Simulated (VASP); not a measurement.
Data:

```
CoGa
1.0
    2.83731     0.00000     0.00000
    0.00000     2.83731     0.00000
    0.00000     0.00000     2.83731
Ga Co
1 1
Direct
  0.50000   0.50000   0.50000
  0.00000   0.00000   0.00000
```

Level of theory: PBEsol GGA, VASP's PBE PAW potentials (set 64) (plane waves; VASP 6.6.1). Settings: 480 eV cut-off, 16×16×16 Γ-centred mesh, first-order Methfessel-Paxton smearing of 0.10 eV, potentials Ga_d Co.

Stress in GPa, positive for a compressed cell; the cube axes lie along x, y and z, and the ions stay on their sites.

```json
[
 {"strain": "none", "σxx": "0.64", "σyy": "0.64", "σzz": "0.64"},
 {"strain": "εzz = +0.5 %", "σxx": "-0.27", "σyy": "-0.27", "σzz": "-0.54"},
 {"strain": "εzz = -0.5 %", "σxx": "1.54", "σyy": "1.54", "σzz": "1.96"},
 {"strain": "εzz = +1.0 %", "σxx": "-1.19", "σyy": "-1.19", "σzz": "-1.62"},
 {"strain": "εzz = -1.0 %", "σxx": "2.43", "σyy": "2.43", "σzz": "3.41"},
 {"strain": "εzz = +1.5 %", "σxx": "-2.08", "σyy": "-2.08", "σzz": "-2.63"},
 {"strain": "εzz = -1.5 %", "σxx": "3.33", "σyy": "3.33", "σzz": "4.95"},
 {"strain": "εzz = +2.0 %", "σxx": "-2.96", "σyy": "-2.96", "σzz": "-3.61"},
 {"strain": "εzz = -2.0 %", "σxx": "4.25", "σyy": "4.25", "σzz": "6.56"}
]
```

### Question
Fit C11 and C12 to these rows, and predict the stress for εzz = -3.0 %.

### Answer
Least squares on Δσ_i = −C11 ε_i − C12 (ε_j + ε_k) over all components shown gives C11 = 253 GPa and C12 = 180 GPa, and so σxx, σyy, σzz = 6.05, 6.05, 8.24 GPa. The run gave 6.14, 6.14, 9.98 GPa; the difference holds the non-linear terms and numerical noise.

Left out are shears, moved atoms, failed runs and, from the fit, strains over 2.5 %.

The compound is CoGa in the CsCl type structure. The run is not spin-polarised, so no magnetic state was tried.
